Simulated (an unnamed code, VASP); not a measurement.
**MoSeS (2H-MoSSe monolayer): VASP beside the unnamed code**

One calculation is typed for both programs; each brings its own data sets. How far apart do they land? Of the first pair: The structure shown is the start of the unnamed-code relaxation below; VASP solves that cell, so the two are compared at the walk's first step.

Program: the unnamed code. Level of theory: plane waves, with VASP 6.6.1 beside it; PBE. Results are calculated unless marked as measured.

## Step 1: Set-up

The cell holds 3 atoms: 1 Se, 1 Mo and 1 S. Cell: a = 3.250 Å, b = 3.250 Å, c = 30.586 Å, α = 90.0°, β = 90.0°, γ = 120.0°. Vacuum lies along c. The height across the vacuum is the one that the program set for its solve, not the one typed.

## Step 2: unnamed code: relaxation, PBE

The unnamed code runs on its default PAW (the set named soft_2) files.

The two programs are compared at the cell with which this relaxation starts, whose forces are those of its first step.

Input file input.yaml:

```yaml
crystal:
  lattice:
    - [3.25, 0.0, 0.0]
    - [-1.625, 2.8145825623, 0.0]
    - [0.0, 0.0, 21.3930713787]
  atoms:
    - { symbol: Se, position: [0.3333333333, 0.6666666667, 0.4206969556] }
    - { symbol: Mo, position: [0.0, 0.0, 0.5052301876] }
    - { symbol: S, position: [0.3333333333, 0.6666666667, 0.5793030444] }
  periodic: [true, true, false]
kpoints:
  mp_grid: { grid: [12, 12, 1] }
hamiltonian:
  xc: pbe
scf:
  occupations: { method: fermi_dirac, width: 0.05 }
relax:
  f_tol: 0.01
  max_steps: 90
  cell: {}
```

On the command line:

```sh
$ dft run input.yaml --threads 4 --pin off --max-ram 8192MiB --backend cpu --events-out ev --progress --plain --runs-dir out
```

Numbers of over 12 decimals in the logs are rounded to 6 here.

Log:

```text
Warning: crystal.periodic: the lattice vector that does not repeat stood 0.000° off the slab's normal, 21.393 Å along it as the deck builds it. The run solves the slab on a vector along the normal, 30.586 Å long, with every atom where it was (on the deck's vector they left 18.00 Å outside them, and the widest stretch free of ions among them is 1.81 Å). A fractional position that the run reports is one of the run's ce [...]
crystal.periodic: the lattice vector that does not repeat stood 0.000° off the slab's normal, 21.393 Å along it as the deck builds it. The run solves the slab on a vector along the normal, 30.586 Å long, with every atom where it was (on the deck's vector they left 18.00 Å outside them, and the widest stretch free of ions among them is 1.81 Å). A fractional position that the run reports is one of the run's cell, which [...]
Engine: dft, x86_64-unknown-linux-gnu
Pseudopotentials: kind: paw
Pseudopotential: Se, paw, valence charge 16, recommended cutoff 420 eV (normal), Se.paw
Pseudopotential: Mo, paw, valence charge 14, recommended cutoff 420 eV (normal), Mo.paw
Pseudopotential: S, paw, valence charge 6, recommended cutoff 420 eV (normal), S.paw
Functional definition: PBE
  parameter kappa = 0.804
  parameter beta = 0.066725
  exchange = pbe_x(kappa = kappa, mu = beta*pi^2/3)
  correlation = pbe_c(beta = beta)
Crystal: 3 atoms, lattice volume = 279.783 Å³
Basis set: ecut = 420 eV, 5575 PW (Γ), exchange–correlation on 48×48×432 points (8 copies of the dense FFT grid, shifted against one another)
Bands: 22, of which v1, the nominal top of the filled ones, is band 18 counted from 1 (17 counted from 0)
Symmetry: 6 space group operations
Space group: P3m1 (ITA 156), of the structure as read, at distance tolerance 6.5e-5 Å
k-points: 19 of 144 (time reversal used)
Non-local potential: Se, projectors of the file, l = 0: 2, l = 1: 2, l = 2: 3, l = 3: 1
Non-local potential: Mo, projectors of the file, l = 0: 3, l = 1: 2, l = 2: 2, l = 3: 1
Non-local potential: S, projectors of the file, l = 0: 2, l = 1: 2, l = 2: 2
PAW form: soft (Blöchl's): semilocal exchange-correlation on the pseudo side does not see the compensation charge
PAW one-centre angular grid: Se, 590 points (default); XC on 64 Gauss nodes
PAW one-centre angular grid: Mo, 590 points (default); XC on 64 Gauss nodes
PAW one-centre angular grid: S, 110 points (default); XC on 64 Gauss nodes
Initial density: superposition of atomic densities (neutral atoms: chi_scale 0, normalization atom), corrected by the library's trained network
Initial wavefunctions: pseudopotential atomic-orbital guess
Functional: x = pbe(κ = 0.804, μ = 0.219515), c = pbe(β = 0.066725)
SCF iter   1: F=—  HF=-11329.396712 eV  |F-HF|=—  |Δ(HF+E_count)|=         —  Δρ=3.38e-3  dr2=2.33e-1  ethr=1.77e-3  ⟨swp⟩=13.4  Hψ=3267  notcnv=0
[...]
SCF iter   5: F=—  HF=-11329.491886 eV  |F-HF|=—  |Δ(HF+E_count)|=   2.70e-4  Δρ=2.63e-4  dr2=4.58e-4  ethr=9.12e-6  ⟨swp⟩=2.2  Hψ=493  notcnv=0
SCF iter   6: F=—  HF=-11329.491864 eV  |F-HF|=—  |Δ(HF+E_count)|=   2.15e-5  Δρ=1.25e-4  dr2=1.42e-4  ethr=1.27e-6  ⟨swp⟩=3.8  Hψ=947  notcnv=0
SCF iter   7: F=—  HF=-11329.491839 eV  |F-HF|=—  |Δ(HF+E_count)|=   2.50e-5  Δρ=3.06e-5  dr2=7.62e-6  ethr=3.94e-7  ⟨swp⟩=2.6  Hψ=724  notcnv=0
SCF iter   8: F=—  HF=-11329.491864 eV  |F-HF|=—  |Δ(HF+E_count)|=   2.52e-5  Δρ=7.81e-6  dr2=4.22e-7  ethr=2.12e-8  ⟨swp⟩=2.6  Hψ=676  notcnv=0
SCF iter   9: F=—  HF=-11329.491860 eV  |F-HF|=—  |Δ(HF+E_count)|=   4.23e-6  Δρ=2.58e-6  dr2=5.41e-8  ethr=1.17e-9  ⟨swp⟩=3.3  Hψ=833  notcnv=0
SCF iter  10: F=—  HF=-11329.491860 eV  |F-HF|=—  |Δ(HF+E_count)|=   2.75e-8  Δρ=8.47e-7  dr2=4.52e-9  ethr=1.50e-10  ⟨swp⟩=3.2  Hψ=702  notcnv=0
SCF iter  11: F=—  HF=-11329.491860 eV  |F-HF|=—  |Δ(HF+E_count)|=   4.64e-9  Δρ=1.88e-7  dr2=3.02e-10  ethr=1.25e-11  ⟨swp⟩=2.9  Hψ=917  notcnv=0
SCF iter  12: F=—  HF=-11329.491860 eV  |F-HF|=—  |Δ(HF+E_count)|=  5.95e-10  Δρ=9.05e-8  dr2=9.31e-11  ethr=1.00e-12  ⟨swp⟩=3.3  Hψ=770  notcnv=0
SCF iter  13: F=-11329.491860 eV  HF=-11329.491860 eV  |F-HF|=7.82e-11  |Δ(HF+E_count)|=  1.22e-10  Δρ=1.37e-8  dr2=8.67e-13  ethr=1.00e-12  ⟨swp⟩=9.1  Hψ=2732  notcnv=0
SCF 3 converged in 13 iterations: F = -11329.491860 eV  dr2 = 8.67e-13
relax step   3: F+E_penalty+E_count = -11329.49186015 eV  Δ(F+E_penalty+E_count) = -1.038e-1 eV  max|allowed force component| = 2.333e-1 eV/Å  Δτ_max = 0.0767 Å  P = -0.503 N/m  Ω = 280.476 Å³  energy of the carried Pulay correction = -1.605e-5 eV  fix = [c, alpha, beta]  reactions: c -0.000 N/m  (13 SCF iters, accepted)
[...]
relax step   4: F+E_penalty+E_count = -11329.49427686 eV  Δ(F+E_penalty+E_count) = -2.417e-3 eV  max|allowed force component| = 3.914e-2 eV/Å  Δτ_max = 0.0136 Å  P = +0.056 N/m  Ω = 279.978 Å³  energy of the carried Pulay correction = -4.514e-6 eV  fix = [c, alpha, beta]  reactions: c +0.000 N/m  (6 SCF iters, dr2 threshold 3.00e-7 eV, accepted)
[...]
relax step   5: F+E_penalty+E_count = -11329.49432863 eV  Δ(F+E_penalty+E_count) = -5.177e-5 eV  max|allowed force component| = 2.411e-3 eV/Å  Δτ_max = 0.0018 Å  P = -0.005 N/m  Ω = 280.009 Å³  energy of the carried Pulay correction = -5.222e-6 eV  fix = [c, alpha, beta]  reactions: c -0.000 N/m  (4 SCF iters, dr2 threshold 9.58e-8 eV, accepted)
[...]
relax step   6: F+E_penalty+E_count = -11329.49433383 eV  Δ(F+E_penalty+E_count) = -5.192e-6 eV  max|allowed force component| = 2.394e-3 eV/Å  Δτ_max = 0.0000 Å  P = -0.005 N/m  Ω = 280.009 Å³  fix = [c, alpha, beta]  reactions: c -0.000 N/m  stress off target by 4.55e-3 N/m on what of the cell is left free  SCF on the basis re-selected at this cell (its energy is not comparable with the rows above)  (8 SCF iters)
basis re-selected at this cell: Δ(F+E_penalty+E_count) = -5.192e-6 eV, ΔP = +0.001 N/m vs the last step (what re-selecting the basis moved, of the pressure what is left beyond the Pulay correction that the steps carried, after the strain that the cell walked since its last selection, with what the two solves' SCF thresholds leave and, on support functions, any second-order correction that the steps lacked; it is no m [...]
SCF converged after 8 iterations
Free energy (F): -11329.494334 eV
Harris-Foulkes:  -11329.494334 eV  (|F-HF|=2.28e-9)
Internal energy: -11329.494334 eV  (E = F + TS)
E sigma→0 (E₀):  -11329.494334 eV
Entropy (-TS):   -0.000000 eV (-0.000 meV/atom)
Fermi energy:    -4.844094 eV
--- Per-component energies (eV) ---
  E_band       = -1096.949757
  E_kinetic    = 666.463168
  E_local      = -82381.955775  (includes V_loc(G=0)·N_el)
  E_nonlocal   = -424.520782
  E_hartree    = 40693.963300
  E_xc         = -385.123248
  E_vxc        = -415.061722  (∫ρ·V_xc dr)
  E_paw        = -5712.751083  (= ΣΔE_a)
  E_vpaw       = 70.199083  (= ΣTr[D̂ρ^β])
  E_aug_tail   = -0.000557  (compensation charges beyond the density's cutoff)
  E_ewald      = 36214.430642
  E_smearing   = -0.000000  (= −TS)
  E_closure    = -0.000000  (closes the sum)
  Σ components = -11329.494334   (vs F -11329.494334, Δ=0.00e0)
--- Forces (eV/Å), atoms counted from 1 ---
  atom   1  Se     0.00000000     0.00000000    -0.00016892
  atom   2  Mo     0.00000000     0.00000000     0.00239348
  atom   3  S     -0.00000000     0.00000000    -0.00222482
  max |Σ_I F_I| component: 2.50e-7 eV/Å
--- 2D stress c σ (N/m, compression-positive) ---
       -0.004553       0.000000       0.000000
        0.000000      -0.004553       0.000000
        0.000000       0.000000      -0.000000
  P = ½ c Tr σ = -0.0046 N/m
--- Relaxed structure (5 steps of the walk, 4 accepted, 1 SCFs on fresh bases) ---
  F+E_penalty+E_count = -11329.49433383 eV   max|allowed force component| = 2.394e-3 eV/Å   (the final SCF, on the basis selected at the relaxed cell)
  cell:  # Å, volume = 280.0085 Å³
    - [3.251307, 0, 0]
    - [-1.625653, 2.815714, 0]
    - [0, 0, 30.586143]
  atoms:
    - { symbol: Se, position: [0.333333, 0.666667, 0.297145] }
    - { symbol: Mo, position: [0, -3.700743415524894e-17, 0.352852] }
    - { symbol: S, position: [0.333333, 0.666667, 0.402816] }
```

The job ended after 13 s (4 threads of Intel Xeon Platinum 8488C (Sapphire Rapids), shared host; peak memory 0.66 GiB).

## Step 3: VASP: single point, PBE, start cell, pair 1

The same cell, functional, mesh and smearing now go to VASP, with its own data sets.

Lines of VASP's logs that name or quote its potential files are left out.

Input file INCAR:

```
SYSTEM = MoSeS
PREC = Accurate
ENCUT = 400
EDIFF = 1E-06
NELM = 120
ISMEAR = -1
SIGMA = 0.05
LREAL = .FALSE.
ALGO = Normal
GGA = PE
NBANDS = 19
LASPH = .TRUE.
LORBIT = 11
LWAVE = .FALSE.
LCHARG = .FALSE.
ISIF = 2
LDIPOL = .TRUE.
IDIPOL = 3
DIPOL = 0.5 0.5 0.351
LVHAR = .TRUE.
GGA_COMPAT = .FALSE.
EFERMI = MIDGAP
NELMDL = -8
```

Input file POSCAR:

```
MoSeS
1.0
    3.2500000000      0.0000000000      0.0000000000
   -1.6250000000      2.8145830000      0.0000000000
    0.0000000000      0.0000000000     30.5861430000
Se Mo S
1 1 1
Direct
    0.3333332149      0.6666664298      0.2942508966
    0.0000000000      0.0000000000      0.3533765274
    0.3333332149      0.6666664298      0.4051858059
```

Input file KPOINTS:

```
Automatic mesh
0
Gamma
12 12 1
0 0 0
```

The projector-augmented-wave data sets are Se, Mo_sv and S (PBE family, release 64).

On the command line:

```sh
$ mpirun -np 1 vasp_std
```

Log:

```text
[banner, memory and clock lines left out]
running    1 mpi-ranks, on    1 nodes
 distrk:  each k-point on    1 cores,    1 groups
 distr:  one band on    1 cores,    1 groups

 POSCAR found type information on POSCAR SeMoS
 POSCAR found :  3 types and       3 ions
 LDA part: xc-table for (Slater+PW92), standard interpolation
 POSCAR, INCAR and KPOINTS ok, starting setup
 FFT: planning ... GRIDC
 FFT: planning ... GRID_SOFT
 FFT: planning ... GRID
 WAVECAR not read
 entering main loop
       N       E                     dE             d eps       ncg     rms          rms(c)
DAV:   1     0.128440458880E+03    0.12844E+03   -0.11553E+04  1026   0.828E+02
DAV:   2    -0.105219394824E+02   -0.13896E+03   -0.13598E+03  1032   0.189E+02
DAV:   3    -0.220464331381E+02   -0.11524E+02   -0.11484E+02  1019   0.506E+01
DAV:   4    -0.221701666127E+02   -0.12373E+00   -0.12325E+00   964   0.602E+00
DAV:   5    -0.221725377749E+02   -0.23712E-02   -0.23707E-02   940   0.795E-01
DAV:   6    -0.221726289406E+02   -0.91166E-04   -0.91164E-04   970   0.142E-01
DAV:   7    -0.221726328817E+02   -0.39412E-05   -0.39411E-05   957   0.267E-02
DAV:   8    -0.221726331025E+02   -0.22073E-06   -0.22066E-06   976   0.586E-03    0.180E+01
DAV:   9    -0.213489924835E+02    0.82364E+00   -0.12297E+01   787   0.203E+01    0.724E+00
DAV:  10    -0.211265991488E+02    0.22239E+00   -0.86789E+00   810   0.154E+01    0.527E+00
DAV:  11    -0.207988877623E+02    0.32771E+00   -0.21372E+00   789   0.772E+00    0.131E+00
DAV:  12    -0.207916989831E+02    0.71888E-02   -0.11339E-01   918   0.210E+00    0.602E-01
DAV:  13    -0.207877894609E+02    0.39095E-02   -0.22566E-02   904   0.101E+00    0.314E-01
DAV:  14    -0.207870112650E+02    0.77820E-03   -0.55351E-03   861   0.470E-01    0.761E-02
[...]
DAV:  20    -0.207870987081E+02   -0.67123E-04   -0.47676E-06   921   0.841E-03    0.453E-03
DAV:  21    -0.207871449528E+02   -0.46245E-04   -0.19738E-06   788   0.481E-03    0.305E-03
DAV:  22    -0.207871800970E+02   -0.35144E-04   -0.95929E-07   768   0.341E-03    0.190E-03
DAV:  23    -0.207871959753E+02   -0.15878E-04   -0.59438E-07   725   0.242E-03    0.912E-04
DAV:  24    -0.207872027252E+02   -0.67500E-05   -0.17788E-07   652   0.132E-03    0.843E-04
DAV:  25    -0.207872067228E+02   -0.39976E-05   -0.86249E-08   566   0.895E-04    0.346E-04
DAV:  26    -0.207872089217E+02   -0.21989E-05   -0.39816E-08   522   0.591E-04    0.197E-04
DAV:  27    -0.207872097210E+02   -0.79931E-06   -0.71509E-09   472   0.296E-04
   1 F= -.20787210E+02 E0= -.20787210E+02  d E =-.670720E-07
```

(Part 1 of 2 ends here.)

[Lines on the potential files, build, host, timing and source positions are cut from VASP's logs without a mark.]

[Logs are printed without paths, hosts, clocks, repeated set-up lines and the standing remarks that a program may print on its own settings, such as how far it seeks lower states.]

[Hosts, paths, dates, database ids (printed as entryN), source tags and the programs' standing remarks are cut or masked in the printed files.]

[VASP runs that did not converge can be left out without a line of their own.]
